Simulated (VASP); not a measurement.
# ZrBe5S5N (an interface model) in VASP: further runs

One crystal, ZrBe5S5N (an interface model), is run at these levels: PBE; tasks: single point.

Program: VASP 6.6.1. These are calculated values, not measurements. Logs are shortened: lines on timing, memory, paths and dates and some standing lists are left out, and cuts for length are marked.

### Step 1. The structure

The cell holds a interface, 12 atoms: a = 3.261 Å, b = 3.322 Å, c = 17.364 Å, α = 90.16°, β = 90.02°, γ = 58.57°.

The cell was built by a generator and needn't be a form met in nature.

### Step 2. Single point, PBE

Input file INCAR:

```
ALGO = Fast ; EDIFF = 1E-7
ENCUT = 520 ; GGA = PE
ISIF = 2 ; ISMEAR = -1
LASPH = T ; LCHARG = F
LREAL = F ; LWAVE = F
NBANDS = 40 ; NELM = 100
PREC = Accurate ; SIGMA = 0.1
```

Input file KPOINTS:

```
k-points
0
Gamma
  5 5 1
```

Input file POSCAR:

```
ZrBe5S5N
1.0
   -3.2600800000      0.0589030000      0.0005730000
   -1.6810510000      2.8654730000      0.0047160000
    0.0030380000     -0.0270990000    -17.3642890000
Zr N Be S
1 1 5 5
Direct
    0.8686042055      0.4134415329      0.9570442821
    0.1927834017      0.7571587258      0.9107127983
    0.8048154839      0.7004640863      0.7961538505
    0.3433399164      0.4084839341      0.6372351407
    0.1278515049      0.0334719516      0.4605635228
    0.7563178743      0.7894042447      0.2970936616
    0.4914512068      0.3578153680      0.1356591139
    0.4683173201      0.3617944916      0.7475051566
    0.0866467673      0.0541204403      0.5847970441
    0.7666085555      0.7522139283      0.4177735528
    0.4184157929      0.4323619967      0.2516540569
    0.1477301653      0.0171568251      0.0894191269
```

Potentials or basis: VASP PAW PBE potentials, release 64 (Zr_sv, N, Be, S).

Started as:

```bash
> cat potpaw_PBE.64/Zr_sv/POTCAR potpaw_PBE.64/N/POTCAR potpaw_PBE.64/Be/POTCAR potpaw_PBE.64/S/POTCAR > POTCAR
> mpirun -np 1 vasp_std > vasp.out
```

OUTCAR:

```text
EDIFF = 1E-7
   ENCUT = 520
   GGA = PE
   ISIF = 2
   ISMEAR = -1
   LASPH = T
   LREAL = F
   NELM = 100
   PREC = Accurate

 ion  position               nearest neighbor table
   1  0.869  0.413  0.957-   2 2.03   2 2.05   2 2.08  12 2.57   3 2.93  12 3.15
   2  0.193  0.757  0.911-   1 2.03   1 2.05   1 2.08
   3  0.805  0.700  0.796-   8 2.03   8 2.06   8 2.11   1 2.93
   4  0.343  0.408  0.637-   8 1.95   9 1.98   9 2.07   9 2.26
   5  0.128  0.033  0.461-  10 1.93  10 1.99   9 2.16  10 2.17
   6  0.756  0.789  0.297-  11 1.99  11 2.00  10 2.10  11 2.14
   7  0.491  0.358  0.136-  12 1.99  11 2.03  12 2.04  12 2.12
   8  0.468  0.362  0.748-   4 1.95   3 2.03   3 2.06   3 2.11
   9  0.087  0.054  0.585-   4 1.98   4 2.07   5 2.16   4 2.26
  10  0.767  0.752  0.418-   5 1.93   5 1.99   6 2.10   5 2.17
  11  0.418  0.432  0.252-   6 1.99   6 2.00   7 2.03   6 2.14
  12  0.148  0.017  0.089-   7 1.99   7 2.04   7 2.12   1 2.57   1 3.15

  LATTYP: Found a triclinic cell.
 ALAT       =     3.2202771484
 B/A-ratio  =     1.0125253155
 C/A-ratio  =     5.4816033871
 COS(alpha) =     0.0869376764
 COS(beta)  =     0.1799092832
 COS(gamma) =     0.4745150120

  Lattice vectors:

 A1 = (   1.5790290000,   2.8065700000,   0.0041430000)
 A2 = (   3.2600800000,  -0.0589030000,  -0.0005730000)
 A3 = (   1.5820670000,   2.7794710000, -17.3601460000)

Analysis of symmetry for initial positions (statically):
=====================================================================
 Subroutine PRICEL returns:
 Original cell was already a primitive cell.

 Routine SETGRP: Setting up the symmetry group for a
 triclinic supercell.

 Subroutine GETGRP returns: Found  1 space group operations
 (whereof  1 operations were pure point group operations)
 out of a pool of  2 trial point group operations.

The static configuration has the point symmetry C_1 .

Analysis of symmetry for dynamics (positions and initial velocities):
=====================================================================
 Subroutine PRICEL returns:
 Original cell was already a primitive cell.

 Routine SETGRP: Setting up the symmetry group for a
 triclinic supercell.

 Subroutine GETGRP returns: Found  1 space group operations
 (whereof  1 operations were pure point group operations)
 out of a pool of  2 trial point group operations.

The dynamic configuration has the point symmetry C_1 .

 Subroutine INISYM returns: Found  1 space group operations
 (whereof  1 operations are pure point group operations),
 and found     1 'primitive' translations

----------------------------------------------------------------------------------------

                                     Primitive cell

  volume of cell :     160.4917

  direct lattice vectors                    reciprocal lattice vectors
    -3.260080000  0.058903000  0.000573000    -0.310027101 -0.181880077  0.000229604
    -1.681051000  2.865473000  0.004716000     0.006372873  0.352722121 -0.000549349
     0.003038000 -0.027099000-17.364289000    -0.000008500  0.000089795 -0.057589600

  length of vectors
     3.260612135  3.322181545 17.364310411     0.359440146  0.352780116  0.057589671

  position of ions in fractional coordinates (direct lattice)
     0.868604205  0.413441533  0.957044282
     0.192783402  0.757158726  0.910712798
     0.804815484  0.700464086  0.796153850
     0.343339916  0.408483934  0.637235141
     0.127851505  0.033471952  0.460563523
     0.756317874  0.789404245  0.297093662
     0.491451207  0.357815368  0.135659114
     0.468317320  0.361794492  0.747505157
     0.086646767  0.054120440  0.584797044
     0.766608555  0.752213928  0.417773553
     0.418415793  0.432361997  0.251654057
     0.147730165  0.017156825  0.089419127

  ion indices of the primitive-cell ions
   primitive index   ion index
                 1           1
                 2           2
                 3           3
                 4           4
                 5           5
                 6           6
                 7           7
                 8           8
                 9           9
                10          10
                11          11
                12          12

----------------------------------------------------------------------------------------

 KPOINTS: k-points

Automatic generation of k-mesh.
 Grid dimensions read from file:
 generate k-points for:    5    5    1

 Generating k-lattice:

  Cartesian coordinates                     Fractional coordinates (reciprocal lattice)
    -0.062005420 -0.036376015  0.000045921     0.200000000 -0.000000000  0.000000000
     0.001274575  0.070544424 -0.000109870     0.000000000  0.200000000 -0.000000000
    -0.000008500  0.000089795 -0.057589600     0.000000000  0.000000000  1.000000000

  Length of vectors
     0.071888029  0.070556023  0.057589671

  Shift w.r.t. Gamma in fractional coordinates (k-lattice)
     0.000000000  0.000000000  0.000000000

 Subroutine IBZKPT returns following result:
 ===========================================

 Found     13 irreducible k-points:

 Following reciprocal coordinates:
            Coordinates               Weight
  0.000000  0.000000  0.000000      1.000000
  0.200000 -0.000000 -0.000000      2.000000
  0.400000 -0.000000 -0.000000      2.000000
  0.000000  0.200000 -0.000000      2.000000
  0.200000  0.200000 -0.000000      2.000000
  0.400000  0.200000 -0.000000      2.000000
 -0.400000  0.200000  0.000000      2.000000
 -0.200000  0.200000 -0.000000      2.000000
  0.000000  0.400000 -0.000000      2.000000
  0.200000  0.400000 -0.000000      2.000000
  0.400000  0.400000  0.000000      2.000000
 -0.400000  0.400000 -0.000000      2.000000
 -0.200000  0.400000  0.000000      2.000000
   k-points           NKPTS =     13   k-points in BZ     NKDIM =     13   number of bands    NBANDS=     40
   number of dos      NEDOS =    301   number of ions     NIONS =     12
   total plane-waves  NPLWV =  94080
   dimension x,y,z NGX =    24 NGY =   28 NGZ =  140
   dimension x,y,z NGXF=    48 NGYF=   56 NGZF=  280
   ions per type =               1   1   5   5
   NGX,Y,Z   is equivalent  to a cutoff of  12.24, 14.01, 13.40 a.u.
   NGXF,Y,Z  is equivalent  to a cutoff of  24.47, 28.02, 26.81 a.u.
 SYSTEM =  unknown system
[... 11 lines left out ...]
   EDIFFG = 0.1E-05   stopping-criterion for IOM
   NSW    =      0    number of steps for IOM
   IBRION =     -1    ionic relax: 0-MD 1-quasi-New 2-CG
   NFREE  =      0    steps in history (QN), initial steepest desc. (CG)
   ISIF   =      2    stress and relaxation
   ISYM   =      2    0-nonsym 1-usesym 2-fastsym
   POTIM  = 0.5000    time-step for ionic-motion
   TEBEG  =    0.0;   TEEND  =   0.0 temperature during run
   PSTRESS=    0.0 pullay stress
   NELECT =      57.0000    total number of electrons
   NUPDOWN=      -1.0000    fix difference up-down
   EMIN   =  10.00;   EMAX   =-10.00  energy-range for DOS
   EFERMI =   0.00;   METHOD = LEGACY
   ISMEAR =    -1;   SIGMA  =   0.10  broadening in eV -4-tet -1-fermi 0-gaus
   EFERMI_NEDOS =   21; number of points for ismear=-14 and -15
   IALGO  =     68    algorithm
   IMIX   =      4    mixing-type and parameters
     AMIX     =   0.40;   BMIX     =  1.00
     AMIX_MAG =   1.60;   BMIX_MAG =  1.00
  volume/ion in A,a.u.               =      13.37        90.25
  Fermi-wavevector in a.u.,A,eV,Ry     =   1.159353  2.190859 18.287575  1.344099
  Thomas-Fermi vector in A             =   2.295946
   LORBIT       =      0    0 simple, 1 ext, 2 COOP (PROOUT), +10 PAW based schemes
   GGA     = PE    functional components
   LHFCALC =     F    Hartree Fock is set to
   AEXX    =    0.0000 exact exchange contribution
   IVDW    =     0    specifies the selected vdW correction
   LEPSILON=     F    determine dielectric tensor
   LRPA    =     F    only Hartree local field effects (RPA)
 non-spin polarized calculation
 RMM-DIIS sequential band-by-band and
  energy-cutoff  :      520.00
  volume of cell :      160.49
 maximum number of plane-waves:      4349
   NGX = 13   NGY = 13   NGZ = 65

 number of electron      57.0000002 magnetization

 Free energy of the ion-electron system (eV)
  ---------------------------------------------------
  ext. energy  EPLUGINS =         0.00000000
  ---------------------------------------------------
  free energy    TOTEN  =       -66.42099094 eV

  energy without entropy =      -66.35113161  energy(sigma->0) =      -66.38606127

 E-fermi :   7.4901     XC(G=0): -10.3248

 val. band max:        7.4546619305   @ k =   0.2000   0.4000  -0.0000
 cond. band min:       7.5476959981   @ k =  -0.2000   0.2000  -0.0000
 fundamental gap:      0.0930340676
 Fermi energy:         7.4901132702

 k-point     1 :       0.0000    0.0000    0.0000
  band No.  band energies     occupation
      1     -41.8377      2.00000
      2     -20.1978      2.00000
      3     -19.6559      2.00000
      4     -19.5849      2.00000
      5      -8.8534      2.00000
      6      -8.4237      2.00000
[... 32 lines left out ...]
     39      11.9877      0.00000
     40      12.1322      0.00000

 k-point     2 :       0.2000   -0.0000   -0.0000
  band No.  band energies     occupation
      1     -41.8025      2.00000
      2     -20.1569      2.00000
      3     -19.9279      2.00000
      4     -19.7219      2.00000
      5      -8.3626      2.00000
      6      -7.9622      2.00000
[... 32 lines left out ...]
     39      12.1061      0.00000
     40      12.4628      0.00000

 k-point     3 :       0.4000   -0.0000   -0.0000
  band No.  band energies     occupation
      1     -41.7450      2.00000
      2     -20.4821      2.00000
      3     -20.0264      2.00000
      4     -19.8426      2.00000
      5      -7.2500      2.00000
      6      -7.0023      2.00000
[... 32 lines left out ...]
     39      11.4650      0.00000
     40      11.9183      0.00000

 k-point     4 :       0.0000    0.2000   -0.0000
  band No.  band energies     occupation
      1     -41.8052      2.00000
      2     -20.1647      2.00000
      3     -19.9723      2.00000
      4     -19.6559      2.00000
      5      -8.3787      2.00000
      6      -7.9863      2.00000
[... 32 lines left out ...]
     39      12.1277      0.00000
     40      12.5914      0.00000
[... 299 lines left out ...]
     39      11.6832      0.00000
     40      12.1158      0.00000

 k-point    12 :      -0.4000    0.4000   -0.0000
  band No.  band energies     occupation
      1     -41.7405      2.00000
      2     -20.4366      2.00000
      3     -20.0192      2.00000
      4     -20.0004      2.00000
      5      -6.9033      2.00000
      6      -6.8007      2.00000
[... 32 lines left out ...]
     39      12.6914      0.00000
     40      12.8942      0.00000

 k-point    13 :      -0.2000    0.4000    0.0000
  band No.  band energies     occupation
      1     -41.7356      2.00000
      2     -20.5134      2.00000
      3     -20.0138      2.00000
      4     -19.9598      2.00000
      5      -6.8377      2.00000
      6      -6.6664      2.00000
[... 32 lines left out ...]
     39      12.6203      0.00000
     40      12.8866      0.00000

------------------------ aborting loop because EDIFF is reached ----------------------------------------

  FORCE on cell =-STRESS in cart. coord.  units (eV):
  Direction    XX          YY          ZZ          XY          YZ          ZX
  --------------------------------------------------------------------------------------
  -------------------------------------------------------------------------------------
  Total       15.1809672     15.0034650      5.3584250      3.4219184     -0.6444865     -0.6163063
  in kB      151.5505343    149.7785428     53.4927828     34.1607721     -6.4338641     -6.1525426
  external PRESSURE =     118.2739533 kB  Pullay stress =       0.0000000 kB

 VOLUME and BASIS-vectors are now :
 -----------------------------------------------------------------------------
  energy-cutoff  :      520.00
  volume of cell :      160.49
      direct lattice vectors                 reciprocal lattice vectors
    -3.260080000  0.058903000  0.000573000    -0.310027101 -0.181880077  0.000229604
    -1.681051000  2.865473000  0.004716000     0.006372873  0.352722121 -0.000549349
     0.003038000 -0.027099000-17.364289000    -0.000008500  0.000089795 -0.057589600

 POSITION                                       TOTAL-FORCE (eV/Angst)
 -----------------------------------------------------------------------------------
     -3.52383      1.20993    -16.61595        -0.186756      0.641820     -0.168682
     -1.89854      2.15629    -15.81020         0.701081     -0.361433      1.366172
     -3.79886      2.03299    -13.82088        -0.058747      0.097631      0.265865
     -1.80406      1.17346    -11.06301        -1.206999     -0.103781      2.078826
     -0.47167      0.09096     -7.99713         0.492872      1.278195     -0.905223
     -3.79178      2.29851     -5.15466         0.621705     -0.619758     -0.136119
     -2.20326      1.05058     -2.35366         0.710344     -0.033506      0.069353
     -2.13268      1.04404    -12.97792        -0.191252     -0.051428     -1.896981
     -0.37168      0.14434    -10.15428         1.006957     -0.002268     -0.179957
     -3.76245      2.18928     -7.25035        -0.443082     -1.193084      0.481160
     -2.09013      1.25675     -4.36752        -0.690237      0.377394     -0.484825
     -0.51018      0.05544     -1.55253        -0.755886     -0.029784     -0.489589
 -----------------------------------------------------------------------------------
    total drift:                               -0.000070      0.000094     -0.000480

  FREE ENERGIE OF THE ION-ELECTRON SYSTEM (eV)
  ---------------------------------------------------
  free  energy   TOTEN  =       -66.4209909407 eV

  energy  without entropy=      -66.3511316075  energy(sigma->0) =      -66.38606127
```

Wall time 7.9 min (1 thread of AMD EPYC 7R43 (Zen 3), shared host); peak memory 0.32 GiB.

What came out:

* Free energy: -66.4210 eV
* Pressure: 11.8 GPa
* Largest force: 2.406 eV/Å
* Band gap on the k mesh: none (metal or under the smearing width)

Forces in eV/Å, atoms in the order of the input:
```
Zr  -0.187  0.642 -0.169
N    0.701 -0.361  1.366
Be  -0.059  0.098  0.266
Be  -1.207 -0.104  2.079
Be   0.493  1.278 -0.905
Be   0.622 -0.620 -0.136
Be   0.710 -0.034  0.069
S   -0.191 -0.051 -1.897
S    1.007 -0.002 -0.180
S   -0.443 -1.193  0.481
S   -0.690  0.377 -0.485
S   -0.756 -0.030 -0.490
```

Stress tensor (GPa, compression positive):
```
15.16  3.42 -0.62
 3.42 14.98 -0.64
-0.62 -0.64  5.35
```

Caveat: the k mesh is coarse (spacing up to 0.45 Å⁻¹), so the values aren't converged.

### Step 3. Single point, PBE

Input file INCAR:

```
SYSTEM = ZrBe5S5N
PREC = Accurate
ENCUT = 520
EDIFF = 1E-7
ISMEAR = -1
SIGMA = 0.1
LREAL = .False.
LASPH = .True.
NELM = 100
ALGO = Normal
ISIF = 2
LWAVE = .False.
LCHARG = .False.
GGA = PE
NBANDS = 40
```

Input file KPOINTS:

```
Automatic mesh
0
Gamma
  5 5 1
  0 0 0
```

Input file POSCAR:

```
ZrBe5S5N
1.0
   -3.2600800000      0.0589030000      0.0005730000
   -1.6810510000      2.8654730000      0.0047160000
    0.0030380000     -0.0270990000    -17.3642890000
Zr N Be S
1 1 5 5
Direct
    0.8576880462      0.4215001174      0.9545224829
    0.1313233869      0.7663514085      0.9066980722
    0.8163681420      0.7279004533      0.8045547133
    0.3335389415      0.4262789760      0.6281538190
    0.1057910389      0.0653986721      0.4660149367
    0.7715580017      0.7656873912      0.2990009602
    0.4833735609      0.3392045400      0.1394370171
    0.4648415393      0.3651073324      0.7493916509
    0.0916858174      0.0520067141      0.5799994345
    0.7755833837      0.7557202138      0.4190581247
    0.4246130654      0.4245922505      0.2530577947
    0.1521275968      0.9974382821      0.0970234421
```

Potentials or basis: VASP PAW PBE potentials, release 64 (Zr_sv, N, Be, S).

Started as:

```bash
> cat potpaw_PBE.64/Zr_sv/POTCAR potpaw_PBE.64/N/POTCAR potpaw_PBE.64/Be/POTCAR potpaw_PBE.64/S/POTCAR > POTCAR
> mpirun -np 1 vasp_std > vasp.out
```

Wall time 3.2 min (1 thread of AMD EPYC 7R43 (Zen 3), shared host); peak memory 0.29 GiB.

It converged, with:

| Quantity | Value |
| --- | --- |
| Free energy | -66.5833 eV |
| Pressure | 11.0 GPa |
| Largest force | 2.324 eV/Å |
| Band gap on the k mesh | none (metal or under the smearing width) |

Forces on the atoms (eV/Å):
```
Zr   1.621  0.038 -1.664
N   -0.609 -0.107  1.570
Be  -0.308 -0.131  0.847
Be  -1.447 -0.737 -0.327
Be  -0.249  0.528  1.014
Be   0.701 -0.080 -0.123
Be   0.371 -0.135  0.216
S   -0.317  0.408 -0.537
S    1.107  0.590 -0.987
S    0.306 -0.605 -0.017
S   -0.753 -0.150 -1.019
S   -0.424  0.380  1.027
```

Stress tensor (GPa, compression positive):
```
13.87  1.01 -3.44
 1.01 15.53 -0.01
-3.44 -0.01  3.63
```

Levels at points of the mesh, in eV from the Fermi level:
| k point | band 24 | band 25 | band 26 | band 27 | band 28 | band 29 | band 30 | band 31 | band 32 | band 33 |
| --- | --- | --- | --- | --- | --- | --- | --- | --- | --- | --- |
| (0.00, 0.00, 0.00) | -1.81 | -1.50 | -1.43 | -1.04 | -0.85 | 0.97 | 1.35 | 2.02 | 2.77 | 3.65 |

Caveat: the k mesh is coarse (spacing up to 0.45 Å⁻¹), so the values aren't converged.

### Step 4. Single point, PBE

Input file INCAR:

```
ALGO     = Fast           # electronic algorithm
EDIFF    = 1E-7           # SCF threshold, eV
ENCUT    = 520            # plane-wave cutoff, eV
GGA      = PE             # functional
ISIF     = 2              # what is computed and relaxed
ISMEAR   = -1             # smearing method
LASPH    = T              # aspherical terms in the spheres
LCHARG   = F              # write CHGCAR
LREAL    = F              # projectors in reciprocal space
LWAVE    = F              # write WAVECAR
NBANDS   = 40             # bands
NELM     = 100            # most SCF steps
PREC     = Accurate       # precision mode
SIGMA    = 0.1            # smearing width, eV
```

Input file KPOINTS:

```
k-points
0
Gamma
  5 5 1
```

Input file POSCAR:

```
ZrBe5S5N
1.0
   -3.2600800000      0.0589030000      0.0005730000
   -1.6810510000      2.8654730000      0.0047160000
    0.0030380000     -0.0270990000    -17.3642890000
Zr N Be S
1 1 5 5
Direct
    0.8307700011      0.4273897467      0.9547815405
    0.1112198236      0.7589749114      0.8897486131
    0.8494713012      0.7393489553      0.8000987842
    0.4937356268      0.3829112545      0.6277121234
    0.0977199598      0.1325394500      0.4606522069
    0.7375458462      0.7489616233      0.3018920450
    0.4655295921      0.3204406079      0.1417764324
    0.4712471376      0.3822269953      0.7529431010
    0.0654670532      0.0568274161      0.5798602241
    0.7826417486      0.7415752305      0.4185301064
    0.4471011995      0.4168003546      0.2601485048
    0.1643536191      0.9907959051      0.0975621154
```

Started as:

```bash
> cat potpaw_PBE.64/Zr_sv/POTCAR potpaw_PBE.64/N/POTCAR potpaw_PBE.64/Be/POTCAR potpaw_PBE.64/S/POTCAR > POTCAR
> mpirun -np 1 vasp_std > vasp.out
```

Run time: 6.4 min. Hardware: 1 thread of AMD EPYC 7R43 (Zen 3), shared host; peak memory 0.31 GiB.

Results (log left out):

* Free energy: -66.1782 eV
* Pressure: 10.0 GPa
* Largest force: 3.771 eV/Å
* Band gap on the k mesh: none (metal or under the smearing width)

Forces on the atoms (eV/Å):
```
Zr   0.675  0.035  1.337
N    0.511  0.214 -2.424
Be   0.616  0.115 -0.342
Be   3.129  1.520 -1.453
Be   0.511 -2.180 -0.834
Be  -1.365  0.306 -0.160
Be  -0.905  0.392 -0.328
S   -1.660 -0.184  1.653
S   -3.367 -1.397  0.757
S   -0.187  2.010  0.256
S    1.361 -0.650  0.543
S    0.682 -0.182  0.996
```

Stress tensor (GPa, compression positive):
```
13.91  4.10 -4.42
 4.10 14.83 -0.51
-4.42 -0.51  1.30
```

Levels at points of the mesh, in eV from the Fermi level:
| k point | band 25 | band 26 | band 27 | band 28 | band 29 | band 30 | band 31 | band 32 |
| --- | --- | --- | --- | --- | --- | --- | --- | --- |
| (0.00, 0.00, 0.00) | -1.30 | -1.13 | -0.50 | -0.32 | 0.87 | 1.32 | 2.21 | 2.63 |

Caveat: the k mesh is coarse (spacing up to 0.45 Å⁻¹), so the values aren't converged.
